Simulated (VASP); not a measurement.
Method: PBE GGA, VASP's PBE PAW potentials (set 64) (plane waves; VASP).

VASP ran on this input.

### INCAR
```
SYSTEM = Be
PREC = Accurate; ENCUT = 300; LREAL = F
LASPH = T
EDIFF = 1E-6; NELM = 100; ALGO = Normal
ISMEAR = -1; SIGMA = 0.1
GGA = PE
ISIF = 2
LWAVE = F; LCHARG = F
```

POSCAR:
```
Be
1
    2.2647800000     0.0000000000     0.0000000000
   -1.1323900000     1.9613570000     0.0000000000
    0.0000000000     0.0000000000     3.5741000000
Be
2
Direct
  0.3333330000   0.6666670000   0.7500000000
  0.6666670000   0.3333330000   0.2500000000
```

### KPOINTS
```
Automatic mesh
0
G
18 18 10
```

POTCAR, in this order: Be (PBE.64 set). Program: vasp_std.

Gaps are read on the run's mesh, which can miss a band edge.

### Question
What does the run give for the energy per atom (σ→0), band gap (on the k-mesh)?

### Answer

* **energy per atom (σ→0)**: -3.764 eV/atom
* **band gap (on the k-mesh)**: none (metal, semimetal or under 0.01 eV)

OSZICAR:
```
...
DAV:   3    -0.759462094152E+01   -0.11240E-01   -0.11218E-01  3378   0.258E+00
DAV:   4    -0.759462805828E+01   -0.71168E-05   -0.71172E-05  3942   0.617E-02
DAV:   5    -0.759462806221E+01   -0.39313E-08   -0.39982E-08  3312   0.655E-04    0.120E+00
DAV:   6    -0.754856391545E+01    0.46064E-01   -0.58293E-03  3000   0.101E+00    0.732E-01
DAV:   7    -0.753004587867E+01    0.18518E-01   -0.63754E-03  3060   0.104E+00    0.272E-02
DAV:   8    -0.753002626112E+01    0.19618E-04   -0.11241E-05  3828   0.362E-02    0.925E-03
DAV:   9    -0.753002542579E+01    0.83532E-06   -0.24943E-06  3258   0.183E-02
   1 F= -.75300254E+01 E0= -.75270232E+01  d E =-.600453E-02
```

The structure comes from a computed database's Be entry; how it stands against other phases isn't given here. The cell was not relaxed at this level. The run is one of a series of settings (KPOINTS 18×18×10 Γ-centred mesh against the base run), some of them coarse on purpose.
